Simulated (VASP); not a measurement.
A run of VASP 6.6.1 is set up as follows.

INCAR

```
PREC = Accurate
ENCUT = 520
EDIFF = 1E-7
ISMEAR = -1
SIGMA = 0.1
LREAL = False
LASPH = True
NELM = 100
ALGO = Normal
ISIF = 2
LWAVE = False
LCHARG = False
GGA = PS
NBANDS = 25
```

Contents of KPOINTS:

```
regular mesh
0
Gamma
  5 5 5
```

The input POSCAR:

```
BeSeO4
1.0
    0.0035780300      4.5724791300     -0.0020344700
    4.5698080800      0.0035780300     -0.0008820400
    2.2873705500      2.2895916000     -3.5094507900
Se Be O
1 1 4
Direct
    0.9721010000      0.0064390000      0.0142320000
    0.7504070000      0.2672850000      0.5216360000
    0.3456810000      0.9912360000      0.7569190000
    0.0065770000      0.1124920000      0.2895270000
    0.8912030000      0.2416010000      0.7483490000
    0.7381860000      0.6340350000      0.2610160000
```

Potentials or basis: VASP PAW PBE potentials, release 64 (Se, Be, O).

Command:

```sh
$ cat potpaw_PBE.64/Se/POTCAR potpaw_PBE.64/Be/POTCAR potpaw_PBE.64/O/POTCAR > POTCAR
$ mpirun -np 1 vasp_std > vasp.out
```

Estimate the band gap on the k mesh.

5.02 eV, indirect (least direct gap 5.28 eV).

Estimate the pressure.

35.9 GPa.

Forces on the atoms (eV/Å):
```
Se   0.935 12.333 -7.320
Be  -1.775 -2.464  0.786
O   -1.205  4.052  2.363
O    0.049 -0.463  0.601
O    7.081 -9.872  7.963
O   -5.086 -3.585 -4.394
```

Caveat: the pressure on the cell as given is tens of GPa; the PAW data sets were made with another functional, which shifts forces and pressure a little; an odd mesh through Γ misses points on the zone boundary, where band edges often lie.

The PBEsol single point behind this (6 atoms in its input) took 53 s of wall time on one MPI rank of Intel Xeon 6975P-C (Granite Rapids). The host was shared with other jobs, which can slow a run.
